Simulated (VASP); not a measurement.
Calculation: PBE GGA, VASP's PBE PAW potentials (set 64) (plane waves; VASP).

Input for VASP

### INCAR
```
ALGO = Normal
EDIFF = 1E-6
ENCUT = 300
GGA = PE
ISIF = 2
ISMEAR = 0
LASPH = .True.
LCHARG = .False.
LMAXMIX = 6
LREAL = .False.
LWAVE = .False.
NELM = 100
PREC = Accurate
SIGMA = 0.1
SYSTEM = HgSe
```

File KPOINTS:
```
Automatic mesh
0
gamma
  6 6 6
```

File POSCAR:
```
HgSe
4.3788650
  0.0000000000   0.7071067503   0.7071067503
  0.7071067503   0.0000000000   0.7071067503
  0.7071067503   0.7071067503   0.0000000000
Hg Se
1 1
Direct
 -0.0089780000  -0.0089990000   0.0064570000
  0.7589780000   0.7589990000   0.7435430000
```

POTCAR, in this order: Hg Se (PBE.64 set). Program: vasp_std.

Output of the run:

### OSZICAR
```
       N       E                     dE             d eps       ncg     rms          rms(c)
DAV:   1     0.775129538984E+02    0.77513E+02   -0.64093E+03  3061   0.780E+02
DAV:   2    -0.158322535509E+01   -0.79096E+02   -0.75659E+02  3447   0.230E+02
DAV:   3    -0.435025913844E+01   -0.27670E+01   -0.27584E+01  3347   0.438E+01
DAV:   4    -0.436272745566E+01   -0.12468E-01   -0.12467E-01  3312   0.292E+00
DAV:   5    -0.436279898432E+01   -0.71529E-04   -0.71528E-04  3322   0.208E-01    0.765E+00
DAV:   6    -0.405993421239E+01    0.30286E+00   -0.62410E-01  4236   0.118E+01    0.598E+00
DAV:   7    -0.404841711927E+01    0.11517E-01   -0.12773E-01  3192   0.289E+00    0.268E+00
DAV:   8    -0.404735007556E+01    0.10670E-02   -0.15629E-02  3092   0.175E+00    0.216E-01
DAV:   9    -0.404718355080E+01    0.16652E-03   -0.21018E-03  3497   0.706E-01    0.897E-02
DAV:  10    -0.404718555284E+01   -0.20020E-05   -0.19811E-04  3112   0.203E-01    0.335E-02
DAV:  11    -0.404720264984E+01   -0.17097E-04   -0.53912E-05  2947   0.826E-02    0.149E-02
DAV:  12    -0.404720009582E+01    0.25540E-05   -0.13622E-05  3332   0.570E-02    0.502E-03
DAV:  13    -0.404720037545E+01   -0.27962E-06   -0.16734E-06  2432   0.863E-03
   1 F= -.40472004E+01 E0= -.40468680E+01  d E =-.664741E-03
```

**OUTCAR**
```
------------------------ aborting loop because EDIFF is reached ----------------------------------------
  FORCE on cell =-STRESS in cart. coord.  units (eV):
  Direction    XX          YY          ZZ          XY          YZ          ZX
  --------------------------------------------------------------------------------------
  Total        0.6650862      0.6651182      0.5714711      0.5314187      0.1101338      0.1097407
  in kB       17.9481184     17.9489798     15.4218070     14.3409470      2.9720871      2.9614797
  external PRESSURE =      17.1063017 kB  Pullay stress =       0.0000000 kB
  volume of cell :       59.37
      direct lattice vectors                 reciprocal lattice vectors
     0.000000000  3.096325000  3.096325000    -0.161481757  0.161481757  0.161481757
     3.096325000  0.000000000  3.096325000     0.161481757 -0.161481757  0.161481757
     3.096325000  3.096325000  0.000000000     0.161481757  0.161481757 -0.161481757
  FREE ENERGIE OF THE ION-ELECTRON SYSTEM (eV)
  ---------------------------------------------------
  free  energy   TOTEN  =        -4.0472003754 eV

  energy  without entropy=       -4.0465356345  energy(sigma->0) =       -4.04686800
```
(Selected blocks of OUTCAR.)

The structure comes from a computed database's HgSe entry; how it stands against other phases isn't given here. The cell was not relaxed at this level.
